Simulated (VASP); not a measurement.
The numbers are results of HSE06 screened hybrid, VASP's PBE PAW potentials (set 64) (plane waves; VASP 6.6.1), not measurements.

Input for VASP

**INCAR**
```
! general
SYSTEM   = Mg32O33
PREC     = Normal
ENCUT    = 400   ! plane-wave cut-off (eV)
LREAL    = Auto   ! projection in real space or not
LASPH    = .TRUE.   ! aspherical one-centre terms
ISYM     = 0
NELECT   = 261.0

! electronic loop
EDIFF    = 1E-5   ! SCF stop (eV)
NELM     = 50   ! most electronic steps
NELMIN   = 4
ALGO     = Normal

! smearing
ISMEAR   = 0
SIGMA    = 0.05   ! width (eV)

! functional
GGA      = PE   ! PBE
LHFCALC  = .TRUE.
AEXX     = 0.25
HFSCREEN = 0.2
PRECFOCK = Fast

! spin
ISPIN    = 2
MAGMOM   = 65*0.0154
NUPDOWN  = 1

! ions
ISIF     = 0

! output
LWAVE    = .FALSE.
LCHARG   = .FALSE.
LORBIT   = 10
```

POSCAR:
```
Mg32O33
1
    8.4869590160     0.0000000000     0.0000000000
    0.0000000000     8.4869590160     0.0000000000
    0.0000000000     0.0000000000     8.4869590160
Mg O
32 33
Direct
  0.5019563012   0.9991261053   0.9983067564
  0.7517880933   0.2480698054   0.9976034473
  0.7516297522   0.9985223278   0.2474022771
  0.0010688614   0.9986498874   0.9993829205
  0.2515581877   0.2445021880   0.9971245766
  0.5058965439   0.4981863490   0.9960148807
  0.7518179641   0.7506090634   0.9976505982
  0.2525941028   0.9963198347   0.2446323662
  0.5040655976   0.2490735150   0.2462840236
  0.7539394481   0.4988444919   0.2434312394
  0.5055378914   0.9965070563   0.4970521058
  0.7538292921   0.2441665361   0.4986367163
  0.7504861204   0.9985845895   0.7492468834
  0.9981365907   0.4987091240   0.9987787509
  0.2519666181   0.7522182503   0.9986875880
  0.0016837375   0.2478458887   0.2478248668
  0.2540927040   0.4975765482   0.2301337656
  0.5037727832   0.7464261347   0.2460771322
  0.9981204605   0.9988331804   0.4988608623
  0.2505364799   0.2274093884   0.4967901332
  0.5209872243   0.4985298592   0.4956680468
  0.7509599931   0.7523102431   0.4980329363
  0.2511820941   0.9993000699   0.7516436470
  0.5013150781   0.2483782995   0.7473063260
  0.7507108073   0.4990526920   0.7519107720
  0.0020267509   0.7482641050   0.2487165300
  0.9837032942   0.4975131821   0.5002105655
  0.2523677253   0.7658584863   0.4982566340
  0.0011787776   0.2487288681   0.7492591299
  0.2497073224   0.4978729396   0.7654463706
  0.5007662193   0.7483263386   0.7481099249
  0.9999960328   0.7491599797   0.7503750811
  0.7540250952   0.2480070311   0.2481286250
  0.0032966325   0.4983589397   0.2497829621
  0.0029984537   0.2486826604   0.4990561542
  0.2516233942   0.2416891723   0.2426636687
  0.5104899235   0.4974894109   0.2395846785
  0.7526796766   0.7493992020   0.2478597030
  0.0026200774   0.9975872721   0.2494810104
  0.5082873568   0.2425940689   0.4976962963
  0.7523918930   0.4980836761   0.4978977462
  0.9958974936   0.7535721384   0.4990554541
  0.7515065382   0.2480698475   0.7480304149
  0.9943893602   0.4988970276   0.7553497431
  0.0019479795   0.2479593021   0.9983122331
  0.2527956109   0.7447225355   0.2494057057
  0.5018583349   0.9968107956   0.2483882739
  0.2050887382   0.5471364965   0.5420116677
  0.5007536204   0.7454302462   0.4969917792
  0.7516227040   0.9982870498   0.4983848081
  0.2508708870   0.2488801946   0.7458834549
  0.4999406187   0.4983212858   0.7465823116
  0.7497673089   0.7494389854   0.7481159297
  0.0011867843   0.9987144114   0.7488072745
  0.5015252461   0.2481555248   0.9962894321
  0.7521881462   0.4989488573   0.9972985941
  0.0019568096   0.7494153735   0.0001001997
  0.2518730433   0.9963313418   0.4979034219
  0.2508941172   0.7538826129   0.7542697292
  0.5005914832   0.9982554522   0.7469705348
  0.2519921273   0.4972647944   0.9977586319
  0.5017359685   0.7492647375   0.9972428768
  0.7511712926   0.9995264417   0.9984163680
  0.2514932175   0.9984250392   0.9984978785
  0.3002182173   0.4463127472   0.4537845835
```

KPOINTS:
```
Automatic mesh
0
gamma
  1 1 1
```

POTCAR, in this order: Mg O (PBE.64 set). Program: vasp_gam. Read from the step before: WAVECAR.

Output

File OUTCAR:
```
 ion  position               nearest neighbor table
   1  0.502  0.999  0.998-  55 2.11  63 2.12  62 2.12  47 2.12  64 2.13  60 2.13   8 2.97   5 2.98
                            15 2.98  23 2.99  13 2.99   9 2.99   7 2.99   3 2.99   2 2.99  24 3.00
   2  0.752  0.248  0.998-  63 2.11  43 2.12  45 2.12  55 2.12  33 2.13  56 2.13   6 2.98   9 2.98
                            10 2.98  25 2.98  14 2.98  29 2.99  13 2.99   4 2.99   1 2.99   3 3.00
   3  0.752  0.999  0.247-  63 2.11  38 2.11  33 2.12  47 2.12  50 2.13  39 2.13  11 2.98  22 2.98
                            12 2.98   4 2.99   7 2.99  19 2.99   9 2.99   1 2.99   2 3.00  16 3.00
   4  0.001  0.999  0.999-  57 2.12  45 2.12  63 2.12  39 2.12  64 2.13  54 2.13   5 2.98   8 2.98
                             7 2.98  15 2.98   3 2.99  16 2.99  23 2.99  32 2.99   2 2.99  26 3.00
   5  0.252  0.245  0.997-  36 2.08  64 2.09  45 2.12  55 2.12  51 2.13  61 2.15  30 2.91  17 2.92
                            23 2.94   8 2.97   1 2.98   4 2.98  29 2.99  24 3.00  16 3.00   9 3.01
   6  0.506  0.498  0.996-  37 2.07  56 2.09  52 2.12  55 2.12  62 2.13  61 2.15  17 2.92  30 2.93
                            25 2.93  10 2.97   2 2.98  31 2.99  18 2.99   7 2.99  24 2.99   9 3.00
   7  0.752  0.751  0.998-  63 2.11  53 2.12  62 2.12  57 2.12  38 2.12  56 2.14  32 2.97  13 2.98
                            18 2.98   4 2.98  25 2.98  10 2.99   3 2.99  14 2.99   1 2.99   6 2.99
   8  0.253  0.996  0.245-  36 2.08  64 2.09  47 2.12  39 2.12  46 2.14  58 2.15  20 2.90  28 2.91
                            15 2.94   5 2.97   1 2.97   4 2.98  26 2.99  18 3.01  16 3.02   9 3.03
   9  0.504  0.249  0.246-  37 2.11  33 2.12  55 2.12  40 2.13  47 2.14  36 2.14   2 2.98   1 2.99
                             3 2.99  17 2.99   6 3.00  21 3.00  10 3.00   5 3.01  12 3.01  11 3.02
  10  0.754  0.499  0.243-  37 2.07  56 2.09  34 2.12  38 2.13  33 2.13  41 2.16  21 2.91  27 2.92
                            14 2.93   6 2.97   2 2.98  26 2.99   7 2.99  18 2.99  16 2.99   9 3.00
  11  0.506  0.997  0.497-  50 2.09  40 2.09  47 2.11  60 2.12  49 2.13  58 2.15  28 2.91  20 2.92
                            22 2.94   3 2.98  12 2.98  13 2.98  31 3.00  18 3.01  24 3.01   9 3.02
  12  0.754  0.244  0.499-  40 2.08  50 2.09  35 2.12  43 2.12  33 2.13  41 2.16  27 2.90  21 2.93
                            19 2.94  11 2.98  13 2.98   3 2.98  29 2.99  16 2.99  24 3.01   9 3.01
  13  0.750  0.999  0.749-  53 2.11  63 2.11  43 2.12  60 2.12  54 2.13  50 2.13  12 2.98   7 2.98
                            11 2.98  22 2.99   1 2.99   2 2.99  19 2.99  32 2.99  24 2.99  31 3.00
  14  0.998  0.499  0.999-  44 2.07  56 2.09  57 2.13  45 2.13  34 2.13  61 2.15  30 2.91  17 2.93
                            10 2.93  25 2.97   2 2.98   7 2.99  32 2.99  29 3.00  26 3.00  16 3.00
  15  0.252  0.752  0.999-  59 2.07  64 2.09  62 2.12  57 2.12  46 2.13  61 2.16  17 2.92  30 2.93
                             8 2.94  23 2.97   1 2.98   4 2.98  18 3.00  31 3.00  26 3.00  32 3.00
  16  0.002  0.248  0.248-  33 2.10  45 2.12  36 2.12  39 2.12  34 2.13  35 2.13   4 2.99  20 2.99
                            12 2.99  10 2.99   3 3.00  14 3.00  19 3.00   2 3.00   5 3.00   8 3.02
  17  0.254  0.498  0.230-  61 1.97  65 1.99  46 2.10  34 2.14  36 2.17  37 2.18  48 2.71   6 2.92
                             5 2.92  15 2.92  14 2.93   9 2.99  18 2.99  16 3.02  26 3.02  21 3.20
  18  0.504  0.746  0.246-  62 2.11  38 2.11  37 2.11  47 2.13  49 2.13  46 2.13   7 2.98  10 2.99
                            21 2.99   6 2.99  17 2.99  22 3.00  15 3.00   3 3.00   1 3.00  11 3.01
  19  0.998  0.999  0.499-  42 2.08  50 2.09  39 2.12  35 2.12  54 2.12  58 2.15  20 2.89  28 2.93
                            12 2.94  22 2.96   3 2.99  13 2.99  16 3.00  29 3.00  26 3.01  32 3.01
  20  0.251  0.227  0.497-  65 1.94  58 1.96  35 2.11  51 2.12  36 2.16  40 2.19  48 2.77  19 2.89
                            23 2.90   8 2.90  11 2.92  16 2.99  24 3.01  29 3.02   9 3.03  17 3.22
  21  0.521  0.499  0.496-  65 1.96  41 1.96  49 2.10  52 2.14  40 2.17  37 2.18  48 2.74  22 2.91
                            10 2.91  25 2.92  12 2.93  18 2.99   9 3.00  24 3.02  31 3.02  17 3.20
  22  0.751  0.752  0.498-  42 2.08  50 2.09  53 2.12  38 2.12  49 2.12  41 2.16  21 2.91  27 2.93
                            11 2.94  19 2.96   3 2.98  13 2.99  18 3.00  31 3.00  26 3.00  32 3.01
  23  0.251  0.999  0.752-  59 2.08  64 2.10  60 2.12  51 2.12  54 2.12  58 2.15  20 2.90  28 2.92
                             5 2.94  15 2.97   1 2.99   4 2.99  24 3.00  29 3.00  31 3.00  32 3.01
  24  0.501  0.248  0.747-  55 2.11  40 2.12  52 2.12  60 2.12  43 2.12  51 2.13   6 2.99  13 2.99
                            23 3.00   5 3.00  25 3.00   1 3.00   2 3.01  12 3.01  30 3.01  11 3.01
  25  0.751  0.499  0.752-  44 2.07  56 2.08  53 2.13  52 2.13  43 2.13  41 2.16  27 2.91  21 2.92
                             6 2.93  14 2.97   2 2.98   7 2.98  31 3.00  32 3.00  24 3.00  29 3.01
  26  0.002  0.748  0.249-  57 2.11  39 2.12  38 2.12  34 2.12  42 2.13  46 2.13  10 2.99   8 2.99
                            14 3.00   4 3.00  15 3.00  22 3.00  28 3.00   3 3.00  19 3.01   7 3.01
  27  0.984  0.498  0.500-  48 1.96  41 1.96  35 2.12  34 2.13  44 2.17  42 2.18  65 2.75  12 2.90
                            25 2.91  10 2.92  22 2.93  29 2.99  32 3.01  16 3.02  26 3.02  30 3.19
  28  0.252  0.766  0.498-  48 1.94  58 1.96  49 2.12  46 2.12  59 2.18  42 2.18  65 2.77  11 2.91
                             8 2.91  23 2.92  19 2.93  31 2.99  26 3.00  18 3.03  32 3.03  30 3.21
  29  0.001  0.249  0.749-  45 2.11  43 2.12  51 2.12  54 2.12  35 2.12  44 2.12   2 2.99  12 2.99
                            30 2.99   5 2.99  27 2.99  23 3.00  14 3.00   4 3.00  19 3.00  25 3.01
  30  0.250  0.498  0.765-  61 1.97  48 1.98  51 2.12  52 2.13  44 2.17  59 2.17  65 2.72  14 2.91
                             5 2.91   6 2.93  15 2.93  29 2.99  32 3.01  24 3.01  31 3.01  27 3.19
  31  0.501  0.748  0.748-  53 2.11  62 2.11  60 2.12  59 2.12  52 2.12  49 2.13   6 2.99  28 2.99
                            25 3.00  11 3.00  15 3.00  13 3.00  22 3.00  23 3.00   7 3.00   1 3.01
  32  1.000  0.749  0.750-  54 2.12  57 2.12  53 2.12  44 2.12  59 2.13  42 2.13   7 2.97   4 2.99
                            14 2.99  13 2.99  25 3.00  15 3.00  19 3.01  23 3.01  22 3.01  30 3.01
  33  0.754  0.248  0.248-  16 2.10   3 2.12   9 2.12   2 2.13  12 2.13  10 2.13
  34  0.003  0.498  0.250-  10 2.12  26 2.12  16 2.13  14 2.13  27 2.13  17 2.14
  35  0.003  0.249  0.499-  20 2.11  12 2.12  27 2.12  19 2.12  29 2.12  16 2.13
  36  0.252  0.242  0.243-   8 2.08   5 2.08  16 2.12   9 2.14  20 2.16  17 2.17
  37  0.510  0.497  0.240-  10 2.07   6 2.07   9 2.11  18 2.11  21 2.18  17 2.18
  38  0.753  0.749  0.248-  18 2.11   3 2.11  26 2.12  22 2.12   7 2.12  10 2.13
  39  0.003  0.998  0.249-  26 2.12  19 2.12   8 2.12   4 2.12  16 2.12   3 2.13
  40  0.508  0.243  0.498-  12 2.08  11 2.09  24 2.12   9 2.13  21 2.17  20 2.19
  41  0.752  0.498  0.498-  27 1.96  21 1.96  12 2.16  25 2.16  22 2.16  10 2.16
  42  0.996  0.754  0.499-  22 2.08  19 2.08  26 2.13  32 2.13  27 2.18  28 2.18
...
```

File OSZICAR:
```
       N       E                     dE             d eps       ncg     rms          rms(c)
DAV:   1    -0.463290264067E+03   -0.46329E+03   -0.80016E+00   672   0.803E+00    0.326E+00
DAV:   2    -0.463349873737E+03   -0.59610E-01   -0.61448E-01   768   0.237E+00    0.164E+00
DAV:   3    -0.463294540094E+03    0.55334E-01   -0.32889E-01   752   0.169E+00    0.108E+00
DAV:   4    -0.463302161399E+03   -0.76213E-02   -0.47630E-02   736   0.675E-01    0.912E-01
DAV:   5    -0.463297890305E+03    0.42711E-02   -0.31904E-02   728   0.574E-01    0.505E-01
DAV:   6    -0.463296289032E+03    0.16013E-02   -0.25047E-02   720   0.427E-01    0.236E-01
DAV:   7    -0.463296245598E+03    0.43433E-04   -0.30515E-03   728   0.149E-01    0.158E-01
DAV:   8    -0.463295937407E+03    0.30819E-03   -0.37253E-04   744   0.684E-02    0.871E-02
DAV:   9    -0.463295839726E+03    0.97681E-04   -0.33370E-04   736   0.573E-02    0.444E-02
DAV:  10    -0.463295819006E+03    0.20720E-04   -0.79042E-05   720   0.344E-02    0.284E-02
DAV:  11    -0.463295809665E+03    0.93404E-05   -0.23284E-05   552   0.208E-02
   1 F= -.46329581E+03 E0= -.46329581E+03  d E =-.353854E-11  mag=     1.0000
```

File OUTCAR:
```
------------------------ aborting loop because EDIFF is reached ----------------------------------------
  volume of cell :      611.30
      direct lattice vectors                 reciprocal lattice vectors
     8.486959016  0.000000000  0.000000000     0.117827834  0.000000000  0.000000000
     0.000000000  8.486959016  0.000000000     0.000000000  0.117827834  0.000000000
     0.000000000  0.000000000  8.486959016     0.000000000  0.000000000  0.117827834
  FREE ENERGIE OF THE ION-ELECTRON SYSTEM (eV)
  ---------------------------------------------------
  free  energy   TOTEN  =      -463.2958096654 eV

  energy  without entropy=     -463.2958096654  energy(sigma->0) =     -463.29580967

  exchange ACFDT corr.  =         0.00000000  see jH, gK, PRB 81, 115126

 total charge

# of ion       s       p       d       tot
------------------------------------------
    1        0.139   0.170   0.073   0.381
    2        0.139   0.170   0.073   0.381
    3        0.139   0.170   0.073   0.382
    4        0.139   0.170   0.073   0.382
    5        0.141   0.173   0.074   0.388
    6        0.141   0.174   0.075   0.390
    7        0.139   0.170   0.072   0.381
    8        0.141   0.173   0.074   0.388
    9        0.138   0.167   0.071   0.376
   10        0.141   0.174   0.075   0.390
   11        0.141   0.173   0.074   0.387
   12        0.141   0.173   0.074   0.389
   13        0.139   0.170   0.073   0.382
   14        0.141   0.173   0.075   0.389
   15        0.141   0.173   0.074   0.388
   16        0.139   0.170   0.073   0.381
   17        0.147   0.182   0.080   0.409
   18        0.139   0.170   0.073   0.382
   19        0.141   0.173   0.074   0.389
   20        0.151   0.191   0.086   0.427
   21        0.149   0.187   0.083   0.419
   22        0.141   0.173   0.074   0.388
   23        0.141   0.173   0.075   0.388
   24        0.138   0.170   0.073   0.381
   25        0.141   0.174   0.075   0.389
   26        0.139   0.170   0.073   0.382
   27        0.149   0.187   0.083   0.418
   28        0.151   0.191   0.086   0.428
   29        0.139   0.170   0.073   0.382
   30        0.147   0.183   0.081   0.411
   31        0.139   0.170   0.073   0.381
   32        0.138   0.168   0.072   0.378
   33        1.570   3.584   0.000   5.154
   34        1.569   3.580   0.000   5.149
   35        1.569   3.584   0.000   5.153
   36        1.574   3.565   0.000   5.140
   37        1.570   3.590   0.000   5.160
   38        1.570   3.584   0.000   5.154
   39        1.570   3.581   0.000   5.151
   40        1.577   3.552   0.000   5.129
   41        1.572   3.612   0.000   5.184
   42        1.576   3.561   0.000   5.137
   43        1.570   3.582   0.000   5.152
   44        1.570   3.589   0.000   5.159
   45        1.570   3.584   0.000   5.154
   46        1.569   3.582   0.000   5.150
   47        1.570   3.583   0.000   5.152
   48        1.625   3.472   0.000   5.097
   49        1.569   3.583   0.000   5.152
   50        1.570   3.598   0.000   5.168
   51        1.569   3.582   0.000   5.151
   52        1.569   3.580   0.000   5.149
   53        1.570   3.585   0.000   5.155
   54        1.570   3.582   0.000   5.152
   55        1.569   3.585   0.000   5.155
   56        1.570   3.597   0.000   5.168
   57        1.570   3.585   0.000   5.155
   58        1.572   3.615   0.000   5.187
   59        1.574   3.570   0.000   5.144
   60        1.570   3.581   0.000   5.151
   61        1.572   3.610   0.000   5.182
   62        1.570   3.584   0.000   5.154
   63        1.569   3.589   0.000   5.158
   64        1.570   3.598   0.000   5.168
   65        1.625   3.466   0.000   5.091
--------------------------------------------------
tot         56.458 123.654   2.408 182.520

 magnetization (x)

# of ion       s       p       d       tot
------------------------------------------
    1        0.000  -0.000   0.000   0.000
    2       -0.000  -0.000   0.000  -0.000
    3        0.000  -0.000   0.000   0.000
    4        0.000  -0.000   0.000   0.000
    5       -0.000   0.000   0.000   0.000
    6       -0.000   0.000   0.000  -0.000
    7       -0.000  -0.000   0.000  -0.000
    8       -0.000   0.000   0.000   0.000
    9       -0.000  -0.000  -0.000  -0.001
   10       -0.000   0.000  -0.000  -0.000
   11       -0.000   0.000   0.000   0.000
   12       -0.000   0.000   0.000   0.000
   13        0.000  -0.000  -0.000   0.000
   14       -0.000   0.000  -0.000  -0.000
   15       -0.000   0.000   0.000   0.000
   16       -0.000  -0.000  -0.000  -0.001
   17       -0.001   0.001   0.001   0.002
   18       -0.000  -0.000  -0.000  -0.000
   19       -0.000   0.000   0.000   0.001
   20       -0.001  -0.001  -0.000  -0.003
...
```
(Selected blocks of OUTCAR.)

This is a single-point run: the electronic loop converged, and the ions were held fixed, not relaxed with HSE06.  The cell is charged, with a uniform compensating background. The supercell is sampled at Γ alone, which is coarse: total energies, pressure and levels can be off, energies of defects by several tenths of an eV.

The cell is a supercell with a defect, built from MgO (rock salt): O_i, charge +1. The cell's shape comes from a PBE relaxation. The hole is spread out in this run: the interstitial's O–O pair (ions 48 and 65) carries only 0.23 and 0.25 μB, and most of the rest sits on nearby lattice oxygens. Relaxing the ions with HSE06 could localise the hole and lower the energy.
